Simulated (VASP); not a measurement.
Data:

```
CELL_PARAMETERS angstrom
      2.86000     0.00000     0.00000
      0.00000     2.86000     0.00000
      0.00000     0.00000     2.86000
ATOMIC_POSITIONS crystal
  Al 0.50581 0.48672 0.49943
  Co 0.99419 0.01328 0.00057
```

Calculation: PBE GGA, VASP's PBE PAW potentials (set 64) (plane waves; VASP). Run with 300 eV cut-off, 12×12×12 Γ-centred mesh, Gaussian smearing of 0.27 eV, potentials Al Co.

Task: What does the run give for the energy per atom (σ→0), largest force, band gap (on the k-mesh) with the smallest direct gap where there is one?

Result: 
* **band gap (on the k-mesh)**: none (metal, semimetal or under 0.01 eV)
* **energy per atom (σ→0)**: -5.982 eV/atom
* **largest force**: 0.591 eV/Å

The absolute energy has meaning only against runs of the same code, potentials and settings.

The structure is a typed CoAl crystal. The cell was not relaxed at this level, atoms are displaced from their ideal sites. The run is not spin-polarised, so no magnetic state was tried.
